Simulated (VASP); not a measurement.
Data:

```
CsCl
1.0
    4.14288     0.00000     0.00000
    0.00000     4.14288     0.00000
    0.00000     0.00000     4.14288
Cs Cl
1 1
Direct
  0.00000   0.00000   0.00000
  0.50000   0.50000   0.50000
```

Computed with r2SCAN meta-GGA, VASP's PBE PAW potentials (set 64) (plane waves; VASP 6.6.1). Run with 480 eV cut-off, 6×6×6 Γ-centred mesh, Gaussian smearing of 0.050 eV, potentials Cs_sv Cl.

Stress in GPa, positive for a compressed cell; the cube axes lie along x, y and z, and the ions stay on their sites.

| strain | σxx | σyy | σzz |
|---|---|---|---|
| none | -0.04 | -0.04 | -0.04 |
| εxx = +1.5 %, εyy = +1.5 %, εzz = +1.5 % | -0.77 | -0.77 | -0.77 |
| εyy = -0.5 %, εzz = -0.5 % | 0.06 | 0.20 | 0.20 |

**Question.** Fit C11 and C12 to these rows, and predict the stress for εxx = +3.0 %, εzz = +3.0 %.

**Answer.** Least squares on Δσ_i = −C11 ε_i − C12 (ε_j + ε_k) over all components shown gives C11 = 35 GPa and C12 = 7 GPa, and so σxx, σyy, σzz = -1.30, -0.46, -1.30 GPa. The run gave -1.23, -0.44, -1.23 GPa; the difference holds the non-linear terms and numerical noise.

Left out are shears, moved atoms, failed runs and, from the fit, strains over 2.5 %.

The compound is CsCl in the CsCl type structure.
